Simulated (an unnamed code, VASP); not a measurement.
# Cross-check of SiC (void in SiC) between VASP and the unnamed code

One calculation is typed for both programs; each brings its own data sets. How far apart do they land? Of the first pair: The structure shown is the start of the unnamed-code relaxation below; VASP solves that cell, so the two are compared at the walk's first step.

Program: the unnamed code. Level of theory: plane waves, with VASP 6.6.1 beside it; LDA. Results are calculated unless marked as measured.

In doubt: warnings of the run leave room for a lower electronic state, so energies may not be the lowest and differences between runs may mislead.

## (1) Starting point

The cell holds 68 atoms: 34 Si and 34 C. Cell: a = 9.228 Å, b = 9.228 Å, c = 10.096 Å, α = 90.0°, β = 90.0°, γ = 120.0°. It derives from SiC (wurtzite), repeated 3×3×2. Wurtzite SiC (a = 3.076 A, c = 5.048 A), 3 x 3 x 2 conventional cells, the 2 Si, 2 C nearest the centre removed; (so at first; earlier steps may have moved the atoms), displaced by a Gaussian of 0.02 A. Nearest the centre at fractional (0.525, 0.519, 0.507): C66 at 2.41 Å, C49 at 2.48 Å, Si30 at 2.62 Å, Si19 at 2.65 Å, C52 at 2.66 Å, Si22 at 2.74 Å, Si18 at 2.76 Å, C67 at 3.10 Å.

## (2) the unnamed code: relaxation, LDA

The unnamed code runs on its PAW soft_1 files.

The two programs are compared at the cell with which this relaxation starts, whose forces are those of its first step.

input.yaml

```yaml
crystal:
  lattice:
    - [9.228, 0.0, 0.0]
    - [-4.614, 7.99168, 0.0]
    - [0.0, 0.0, 10.096]
  atoms:
    - { symbol: Si, position: [0.99845, 0.99875, 0.99975] }
    - { symbol: C, position: [0.11437, 0.22273, 0.06299] }
    - { symbol: Si, position: [0.11312, 0.21975, 0.24906] }
    - { symbol: C, position: [0.00174, 0.00092, 0.31226] }
    - { symbol: Si, position: [0.99918, 0.9958, 0.50178] }
    - { symbol: C, position: [0.11428, 0.22368, 0.5616], spin: 0.6 }
    - { symbol: Si, position: [0.10893, 0.22181, 0.75191] }
    - { symbol: C, position: [0.00043, 0.0033, 0.81114] }
    - { symbol: Si, position: [0.99836, 0.33308, 0.00197] }
    - { symbol: C, position: [0.11131, 0.55379, 0.06293] }
    - { symbol: Si, position: [0.10801, 0.5543, 0.25008] }
    - { symbol: C, position: [0.99918, 0.32989, 0.31322] }
    - { symbol: Si, position: [0.00249, 0.33611, 0.50045] }
    - { symbol: C, position: [0.11168, 0.55514, 0.56206] }
    - { symbol: Si, position: [0.11487, 0.556, 0.74799] }
    - { symbol: C, position: [7.0e-05, 0.33636, 0.8102] }
    - { symbol: Si, position: [0.99274, 0.66502, 0.00265] }
    - { symbol: C, position: [0.11337, 0.89244, 0.06536] }
    - { symbol: Si, position: [0.10955, 0.88586, 0.2521] }
    - { symbol: C, position: [0.9983, 0.66141, 0.31194] }
    - { symbol: Si, position: [0.99838, 0.6647, 0.50051] }
    - { symbol: C, position: [0.11701, 0.89168, 0.56503] }
    - { symbol: Si, position: [0.10895, 0.88867, 0.74679] }
    - { symbol: C, position: [0.99504, 0.66158, 0.80949] }
    - { symbol: Si, position: [0.33363, 0.99736, 0.99499] }
    - { symbol: C, position: [0.44518, 0.22201, 0.06206] }
    - { symbol: Si, position: [0.43977, 0.21808, 0.24894] }
    - { symbol: C, position: [0.33031, 0.9986, 0.31195] }
    - { symbol: Si, position: [0.33222, 0.00182, 0.49902] }
    - { symbol: C, position: [0.45012, 0.22682, 0.55821], spin: 0.6 }
    - { symbol: Si, position: [0.44138, 0.22147, 0.75131] }
    - { symbol: C, position: [0.33285, 0.99933, 0.80934] }
    - { symbol: Si, position: [0.33177, 0.33259, 0.00097] }
    - { symbol: C, position: [0.44337, 0.55207, 0.06331] }
    - { symbol: Si, position: [0.44291, 0.54985, 0.25015] }
    - { symbol: C, position: [0.33098, 0.33146, 0.31067], spin: 0.6 }
    - { symbol: Si, position: [0.44469, 0.55639, 0.75223], spin: 0.6 }
    - { symbol: C, position: [0.3375, 0.3315, 0.81295] }
    - { symbol: Si, position: [0.335, 0.66751, 0.99847] }
    - { symbol: C, position: [0.44542, 0.88607, 0.06146] }
    - { symbol: Si, position: [0.44253, 0.8873, 0.24639] }
    - { symbol: C, position: [0.33071, 0.66836, 0.31196] }
    - { symbol: Si, position: [0.33416, 0.66983, 0.50072], spin: 0.6 }
    - { symbol: C, position: [0.44372, 0.8874, 0.5643] }
    - { symbol: Si, position: [0.44626, 0.89029, 0.74857] }
    - { symbol: C, position: [0.33241, 0.67111, 0.81353] }
    - { symbol: Si, position: [0.66705, 0.00078, 0.9984] }
    - { symbol: C, position: [0.78034, 0.22651, 0.06258] }
    - { symbol: Si, position: [0.77668, 0.22119, 0.24666] }
    - { symbol: C, position: [0.66759, 0.0015, 0.31191] }
    - { symbol: Si, position: [0.66289, 0.99792, 0.49778] }
    - { symbol: C, position: [0.77598, 0.22427, 0.56372] }
    - { symbol: Si, position: [0.78005, 0.22167, 0.75119] }
    - { symbol: C, position: [0.66737, 0.00038, 0.81351] }
    - { symbol: Si, position: [0.66528, 0.3331, 0.00029] }
    - { symbol: C, position: [0.77721, 0.55904, 0.06219] }
    - { symbol: Si, position: [0.78154, 0.55587, 0.25223] }
    - { symbol: C, position: [0.66604, 0.32906, 0.31307] }
    - { symbol: Si, position: [0.67134, 0.33808, 0.49955] }
    - { symbol: Si, position: [0.78137, 0.55688, 0.75331], spin: 0.6 }
    - { symbol: C, position: [0.66741, 0.33308, 0.81289] }
    - { symbol: Si, position: [0.66926, 0.6674, 0.0001] }
    - { symbol: C, position: [0.77577, 0.88216, 0.06006] }
    - { symbol: Si, position: [0.78, 0.89165, 0.25184] }
    - { symbol: C, position: [0.66963, 0.67071, 0.3109], spin: 0.6 }
    - { symbol: C, position: [0.78077, 0.89303, 0.55864], spin: 0.6 }
    - { symbol: Si, position: [0.77922, 0.89038, 0.7484] }
    - { symbol: C, position: [0.66831, 0.67229, 0.81346] }
magnetization:
  spin_polarized: true
kpoints:
  mp_grid: { grid: [2, 2, 1] }
hamiltonian:
  xc: lda
  pseudopotentials: { kind: paw, paw: { folder: soft_1 }, xc_functional: pbe }
scf:
  occupations: { method: fermi_dirac, width: 0.05 }
  lower_state_search: "off"
output:
  forces: true
relax:
  f_tol: 0.05
  max_steps: 150
  cell: {}
```

Started as:

```
$ dft run input.yaml --threads 4 --pin off --max-ram 8192MiB --backend cpu --events-out ev --progress --plain --runs-dir out
```

Numbers of over 12 decimals in the logs are rounded to 6 here.

The program printed:

```text
Engine: dft, x86_64-unknown-linux-gnu
Pseudopotentials: kind: paw
Pseudopotential: Si, paw, valence charge 4, recommended cutoff 420 eV (normal), soft_1/Si.paw
Pseudopotential: C, paw, valence charge 4, recommended cutoff 420 eV (normal), soft_1/C.paw
Functional definition: SPW92
  exchange = slater_x
  correlation = pw_c
Crystal: 68 atoms, lattice volume = 744.552 Å³
Basis set: ecut = 420 eV, 14493 PW (Γ)
Bands: 207, of which v1, the nominal top of the filled ones, is band 136 counted from 1 (135 counted from 0)
Symmetry: 1 space group operations
Space group: P1 (ITA 1), of the structure as read, at distance tolerance 9.1e-5 Å
Magnetic group: BNS 1.1 (UNI 1), of the structure as read, at distance tolerance 9.1e-5 Å
k-points: 4
Non-local potential: Si, projectors of the file, l = 0: 2, l = 1: 2, l = 2: 1
Non-local potential: C, projectors of the file, l = 0: 2, l = 1: 2, l = 2: 1
PAW form: soft (Blöchl's): semilocal exchange-correlation on the pseudo side does not see the compensation charge
PAW frozen core: Si, regenerated for the run's functional, and the local potential with it (the file was generated under x = pbe(κ = 0.804, μ = 0.219515), c = pbe(β = 0.066725))
PAW frozen core: C, regenerated for the run's functional, and the local potential with it (the file was generated under x = pbe(κ = 0.804, μ = 0.219515), c = pbe(β = 0.066725))
PAW one-centre angular grid: Si, 110 points (default); XC on 64 Gauss nodes
PAW one-centre angular grid: C, 110 points (default); XC on 64 Gauss nodes
Initial density: superposition of atomic densities (chi_scale 0.1, normalization cell)
Starting moments: Σ|m| = 4.8 μB on 8 of 68 sites
Initial wavefunctions: pseudopotential atomic-orbital guess
Functional: x = slater, c = lda
SCF iter   1: F=—  HF=-29022.417128 eV  |F-HF|=—  |Δ(HF+E_count)|=         —  Δρ=7.43e-2 (↑7.24e-2 ↓7.43e-2)  dr2=2.14e2  dr2_m=2.82e-1  M=1.697 μB ∫|m|=2.124 μB  β_m=0.30  ethr=3.10e-3  ⟨swp⟩=6.0  Hψ=8257  notcnv=0  defer=277
preconditioner: auto → Kerker (q_TF=auto, 2.307 Å⁻¹)  [metal: Δε(μ)=0.091 eV  Ē_g=12.495 eV  σ=0.050 eV  W_gap=0.38  n_scr=144 (ndim 8)  ℏωp=22.4 eV  f_vac=0.000  D(μ)=5.79/eV (n_scr^D=20)]
spin=Collinear: Kerker preconditioning applied to the charge; magnetization (m = ρ↑ − ρ↓) channel mixes plain (no charge-response kernel on spin).
SCF iter   2: F=—  HF=-28981.974068 eV  |F-HF|=—  |Δ(HF+E_count)|=    4.04e1  Δρ=4.46e-2 (↑4.34e-2 ↓4.46e-2)  dr2=7.69e1  dr2_m=1.40e-1  M=1.627 μB ∫|m|=1.928 μB  β_m=0.30  ethr=3.10e-3  ⟨swp⟩=3.0  Hψ=3055  notcnv=0  defer=518
SCF iter   3: F=—  HF=-28960.620775 eV  |F-HF|=—  |Δ(HF+E_count)|=    2.14e1  Δρ=1.59e-2 (↑1.59e-2 ↓1.59e-2)  dr2=5.90e0  dr2_m=1.06e-1  M=1.483 μB ∫|m|=1.716 μB  β_m=0.30  ethr=3.10e-3  ⟨swp⟩=4.1  Hψ=2359  notcnv=0  defer=518
SCF iter   4: F=—  HF=-28959.261450 eV  |F-HF|=—  |Δ(HF+E_count)|=    1.36e0  Δρ=6.88e-3 (↑6.65e-3 ↓6.88e-3)  dr2=1.16e0  dr2_m=6.02e-2  M=1.559 μB ∫|m|=1.732 μB  β_m=0.30  ethr=2.17e-3  ⟨swp⟩=4.0  Hψ=2088  notcnv=0  defer=476
SCF iter   5: F=—  HF=-28959.092729 eV  |F-HF|=—  |Δ(HF+E_count)|=   1.69e-1  Δρ=3.65e-3 (↑3.34e-3 ↓3.65e-3)  dr2=3.40e-1  dr2_m=3.67e-2  M=1.590 μB ∫|m|=1.730 μB  β_m=0.30  ethr=4.26e-4  ⟨swp⟩=3.0  Hψ=2060  notcnv=0  defer=476
SCF iter   6: F=—  HF=-28959.067722 eV  |F-HF|=—  |Δ(HF+E_count)|=   2.50e-2  Δρ=2.40e-3 (↑2.22e-3 ↓2.40e-3)  dr2=1.04e-1  dr2_m=2.40e-2  M=1.568 μB ∫|m|=1.690 μB  β_m=0.30  ethr=1.25e-4  ⟨swp⟩=2.0  Hψ=1335  notcnv=0  defer=476
SCF iter   7: F=—  HF=-28959.068772 eV  |F-HF|=—  |Δ(HF+E_count)|=   1.05e-3  Δρ=1.88e-3 (↑1.88e-3 ↓1.75e-3)  dr2=5.42e-2  dr2_m=1.63e-2  M=1.541 μB ∫|m|=1.653 μB  β_m=0.30  ethr=3.83e-5  ⟨swp⟩=2.5  Hψ=1911  notcnv=0  defer=476
SCF iter   8: F=—  HF=-28959.068811 eV  |F-HF|=—  |Δ(HF+E_count)|=   3.89e-5  Δρ=1.42e-3 (↑1.42e-3 ↓1.25e-3)  dr2=1.80e-2  dr2_m=1.12e-2  M=1.514 μB ∫|m|=1.620 μB  β_m=0.30  ethr=1.99e-5  ⟨swp⟩=3.0  Hψ=2236  notcnv=0  defer=476
SCF iter   9: F=—  HF=-28959.071611 eV  |F-HF|=—  |Δ(HF+E_count)|=   2.80e-3  Δρ=1.14e-3 (↑1.11e-3 ↓1.14e-3)  dr2=6.19e-3  dr2_m=8.00e-3  M=1.508 μB ∫|m|=1.608 μB  β_m=0.30  ethr=6.63e-6  ⟨swp⟩=2.1  Hψ=1798  notcnv=0  defer=476
SCF iter  10: F=—  HF=-28959.074547 eV  |F-HF|=—  |Δ(HF+E_count)|=   2.94e-3  Δρ=9.63e-4 (↑9.05e-4 ↓9.63e-4)  dr2=1.54e-3  dr2_m=5.81e-3  M=1.495 μB ∫|m|=1.593 μB  β_m=0.30  ethr=2.27e-6  ⟨swp⟩=2.4  Hψ=1950  notcnv=0  defer=476
SCF iter  11: F=—  HF=-28959.077216 eV  |F-HF|=—  |Δ(HF+E_count)|=   2.67e-3  Δρ=7.99e-4 (↑7.99e-4 ↓7.99e-4)  dr2=2.90e-4  dr2_m=4.31e-3  M=1.483 μB ∫|m|=1.580 μB  β_m=0.30  ethr=5.67e-7  ⟨swp⟩=2.0  Hψ=2058  notcnv=0  defer=476
SCF iter  12: F=—  HF=-28959.079170 eV  |F-HF|=—  |Δ(HF+E_count)|=   1.95e-3  Δρ=6.93e-4 (↑6.93e-4 ↓6.88e-4)  dr2=1.48e-4  dr2_m=3.24e-3  M=1.473 μB ∫|m|=1.572 μB  β_m=0.30  ethr=1.07e-7  ⟨swp⟩=2.4  Hψ=2296  notcnv=0  defer=476
[...]
atom  22  C      0.00078254     0.00451605    -0.00124500
  atom  23  Si    -0.00100506    -0.00034764     0.00040073
  atom  24  C      0.00076707     0.00007043     0.00276996
  atom  25  Si    -0.00037372    -0.00077071     0.00135845
  atom  26  C     -0.00129481    -0.00041999     0.00050518
  atom  27  Si     0.00323935    -0.00211680    -0.00234109
  atom  28  C      0.00007604     0.00124144    -0.00004549
  atom  29  Si     0.00185636    -0.00598733    -0.00007160
  atom  30  C     -0.00238588     0.00517351    -0.00433271
  atom  31  Si    -0.00178425     0.00068792     0.00462038
  atom  32  C      0.00067342     0.00191066    -0.00236700
  atom  33  Si    -0.00015441     0.00061096    -0.00059986
  atom  34  C     -0.00127571    -0.00181353    -0.00203653
  atom  35  Si     0.00348175     0.00648509     0.00309832
  atom  36  C      0.00106613    -0.00089941     0.00169270
  atom  37  Si     0.00226171    -0.00067737     0.00306564
  atom  38  C     -0.00037170    -0.00036274    -0.00078243
  atom  39  Si    -0.00019302    -0.00054127     0.00107254
  atom  40  C     -0.00059044     0.00028585    -0.00076596
  atom  41  Si     0.00087788     0.00059408     0.00032906
  atom  42  C      0.00105128    -0.00151567    -0.00078769
  atom  43  Si    -0.00281393    -0.00004251    -0.00065545
  atom  44  C     -0.00086302     0.00365313    -0.00024257
  atom  45  Si     0.00105817    -0.00074809     0.00103658
[...]
atom  61  C      0.00045312    -0.00186559    -0.00219810
  atom  62  Si     0.00098012    -0.00024016     0.00094491
  atom  63  C     -0.00032573     0.00131316    -0.00205207
  atom  64  Si     0.00020695    -0.00431199     0.00134502
  atom  65  C     -0.00001047    -0.00120497     0.00254156
  atom  66  C      0.00066253    -0.00028276    -0.00231230
  atom  67  Si     0.00032155     0.00134224    -0.00108996
  atom  68  C     -0.00156329     0.00112062    -0.00151429
  max |Σ_I F_I| component: 6.54e-5 eV/Å
--- Stress (GPa, compression-positive) ---
        0.000005       0.003211       0.004556
        0.003211       0.005874      -0.001102
        0.004556      -0.001102       0.005309
  P = ⅓ Tr σ = 0.0037 GPa (0.037 kbar)
--- Relaxed structure (13 steps of the walk, 12 accepted, 2 SCFs on fresh bases) ---
  F+E_penalty+E_count = -28962.36381089 eV   max|allowed force component| = 6.485e-3 eV/Å   (the final SCF, on the basis selected at the relaxed cell)
  cell:  # Å, volume = 726.5415 Å³
    - [9.185384, -0.025131, -0.081138]
    - [-4.614456, 7.938866, 0.087607]
    - [-0.088770, 0.059424, 9.980336]
  atoms:
    - { symbol: Si, position: [1.000756, 0.998333, 1.005809] }
    - { symbol: C, position: [0.111836, 0.221812, 0.063501] }
    - { symbol: Si, position: [0.114236, 0.219886, 0.254113] }
    - { symbol: C, position: [0.00338815, -0.00563936, 0.306589] }
    - { symbol: Si, position: [1.008828, 0.986842, 0.488971] }
    - { symbol: C, position: [0.021661, 0.161891, 0.578894] }
    - { symbol: Si, position: [0.098953, 0.215471, 0.753263] }
    - { symbol: C, position: [0.0024509, -0.00282418, 0.821073] }
    - { symbol: Si, position: [0.999361, 0.332928, 0.00389239] }
    - { symbol: C, position: [0.113248, 0.555869, 0.065021] }
    - { symbol: Si, position: [0.116409, 0.552579, 0.255540] }
    - { symbol: C, position: [1.001658, 0.328933, 0.313449] }
    - { symbol: Si, position: [-0.00997657, 0.326721, 0.500532] }
    - { symbol: C, position: [0.112679, 0.546370, 0.565831] }
    - { symbol: Si, position: [0.109025, 0.553485, 0.753433] }
    - { symbol: C, position: [-0.00422257, 0.332687, 0.816358] }
    - { symbol: Si, position: [1.000310, 0.664840, 0.000136562] }
    - { symbol: C, position: [0.112940, 0.885104, 0.062404] }
    - { symbol: Si, position: [0.114106, 0.883537, 0.249362] }
    - { symbol: C, position: [1.001284, 0.660474, 0.314395] }
    - { symbol: Si, position: [1.004756, 0.658876, 0.501564] }
    - { symbol: C, position: [0.113248, 0.879579, 0.563227] }
    - { symbol: Si, position: [0.111286, 0.889895, 0.752183] }
    - { symbol: C, position: [0.998596, 0.665580, 0.809835] }
    - { symbol: Si, position: [0.334772, 0.999629, 0.999884] }
    - { symbol: C, position: [0.445062, 0.222328, 0.056703] }
    - { symbol: Si, position: [0.446071, 0.218844, 0.248279] }
    - { symbol: C, position: [0.336428, 0.994858, 0.310438] }
    - { symbol: Si, position: [0.337425, -0.000504365, 0.497002] }
    - { symbol: C, position: [0.446002, 0.220008, 0.556384] }
    - { symbol: Si, position: [0.438183, 0.226819, 0.742233] }
    - { symbol: C, position: [0.334361, 1.004705, 0.810181] }
    - { symbol: Si, position: [0.332644, 0.335668, -0.00422549] }
    - { symbol: C, position: [0.444979, 0.555125, 0.060322] }
    - { symbol: Si, position: [0.453437, 0.553665, 0.257395] }
    - { symbol: C, position: [0.337731, 0.327114, 0.300722] }
    - { symbol: Si, position: [0.435073, 0.564746, 0.732790] }
    - { symbol: C, position: [0.328046, 0.339055, 0.799605] }
    - { symbol: Si, position: [0.334181, 0.666654, 1.001644] }
    - { symbol: C, position: [0.444628, 0.886722, 0.064490] }
    - { symbol: Si, position: [0.446852, 0.883022, 0.254306] }
    - { symbol: C, position: [0.339405, 0.659817, 0.321912] }
    - { symbol: Si, position: [0.343651, 0.660029, 0.514765] }
    - { symbol: C, position: [0.450898, 0.889306, 0.564106] }
    - { symbol: Si, position: [0.445447, 0.894050, 0.751909] }
    - { symbol: C, position: [0.331217, 0.670998, 0.813811] }
    - { symbol: Si, position: [0.667052, 0.00101817, 1.002692] }
    - { symbol: C, position: [0.776961, 0.223566, 0.062023] }
    - { symbol: Si, position: [0.779479, 0.221574, 0.250150] }
    - { symbol: C, position: [0.670461, -0.00054085, 0.313080] }
    - { symbol: Si, position: [0.672181, 1.013475, 0.500231] }
    - { symbol: C, position: [0.770169, 0.237171, 0.560991] }
    - { symbol: Si, position: [0.773988, 0.225998, 0.749779] }
    - { symbol: C, position: [0.666265, 0.00417834, 0.815225] }
    - { symbol: Si, position: [0.666408, 0.335070, -0.00280395] }
    - { symbol: C, position: [0.778808, 0.556320, 0.057143] }
    - { symbol: Si, position: [0.777556, 0.557313, 0.248209] }
    - { symbol: C, position: [0.669802, 0.333715, 0.307907] }
    - { symbol: Si, position: [0.659070, 0.339855, 0.492788] }
    - { symbol: Si, position: [0.777571, 0.559205, 0.746003] }
    - { symbol: C, position: [0.662173, 0.337067, 0.805866] }
    - { symbol: Si, position: [0.665482, 0.667758, -0.00405492] }
    - { symbol: C, position: [0.777772, 0.888852, 0.061670] }
    - { symbol: Si, position: [0.775982, 0.881289, 0.254034] }
    - { symbol: C, position: [0.672099, 0.663767, 0.307239] }
    - { symbol: C, position: [0.837148, 0.980945, 0.578832] }
    - { symbol: Si, position: [0.784665, 0.902352, 0.752514] }
    - { symbol: C, position: [0.663401, 0.671108, 0.793891] }
```

It took 7.8 min on 4 threads of Intel Xeon Platinum 8375C at 2.90GHz (Ice Lake), shared host; peak memory 4.8 GiB.

In the SCF lines HF is the Harris–Foulkes energy and dr2 the Hartree energy of the density residual, in eV; the loop may stop once dr2 is under the threshold and the program's other checks hold. Hψ counts applications of the Hamiltonian.

(Continued in part 2 of 2.)

[Lines on the potential files, build, host, timing and source positions are cut from VASP's logs without a mark.]

[Logs are printed without paths, hosts, clocks, repeated set-up lines and the standing remarks that a program may print on its own settings, such as how far it seeks lower states.]

[Hosts, paths, dates, database ids (printed as entryN), source tags and the programs' standing remarks are cut or masked in the printed files.]

[VASP runs that did not converge can be left out without a line of their own.]
